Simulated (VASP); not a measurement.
Data:

```
CELL_PARAMETERS angstrom
      2.44082     1.40921     4.39468
     -2.44082     1.40921     4.39468
      0.00000    -2.81842     4.39468
ATOMIC_POSITIONS crystal
  Cr 0.34985 0.34985 0.34985
  Cr 0.65015 0.65015 0.65015
  Cr 0.15015 0.15015 0.15015
  Cr 0.84985 0.84985 0.84985
  O  0.55170 0.25000 0.94830
  O  0.44831 0.75000 0.05169
  O  0.94830 0.55170 0.25000
  O  0.05169 0.44831 0.75000
  O  0.25000 0.94830 0.55170
  O  0.75000 0.05169 0.44831
```

Calculation: PBE GGA, VASP's PBE PAW potentials (set 64) (plane waves; VASP). Numerical set-up: 400 eV cut-off, 6×6×6 Γ-centred mesh shifted by (0.5, 0.5, 0.5), Fermi-Dirac smearing of 0.10 eV, potentials Cr_pv O.

At this cut-off the stress carries a Pulay error, which pulls relaxed volumes low. Energy and stress use the plane-wave basis of the starting cell. The run has a spin-polarised start. The run ends ferromagnetic, whereas Cr2O3's ground state is antiferromagnetic. Other spin orders were not tried in this run.

### Question
The ions, cell shape and volume are relaxed. Give the cell that the relaxation ends in.

### Answer

```
CELL_PARAMETERS angstrom
      2.48696     1.43585     4.46896
     -2.48696     1.43585     4.46896
      0.00000    -2.87169     4.46896
ATOMIC_POSITIONS crystal
  Cr 0.35046 0.35046 0.35046
  Cr 0.64954 0.64954 0.64954
  Cr 0.14954 0.14954 0.14954
  Cr 0.85046 0.85046 0.85046
  O  0.55244 0.25000 0.94756
  O  0.44756 0.75000 0.05244
  O  0.94756 0.55244 0.25000
  O  0.05244 0.44756 0.75000
  O  0.25000 0.94756 0.55244
  O  0.75000 0.05244 0.44756
```
Space group R-3c (167), at a tolerance of 0.03 Å. The cell ends with 11.99 μB, on the sites 2.87 2.87 2.87 2.87 -0.01 -0.01 -0.01 -0.01 -0.01 -0.01 μB.

### Question
How do energy and volume change from the first to the last step?

### Answer
The energy (σ→0) changes by -29.4 meV/atom and the volume by +5.6 %, in 8 ionic steps.

The structure comes from a computed database's Cr2O3 entry, with the starting cell scaled, so the changes in energy and volume depend on that start; how it stands against other phases isn't given here. This run relaxes it. Symmetry was kept, so distortions that lower it aren't found. The run is one of a series of settings (EDIFFG = -0.01, IBRION = 2, ISIF = 3, NSW = 50 against the base run), some of them coarse on purpose.
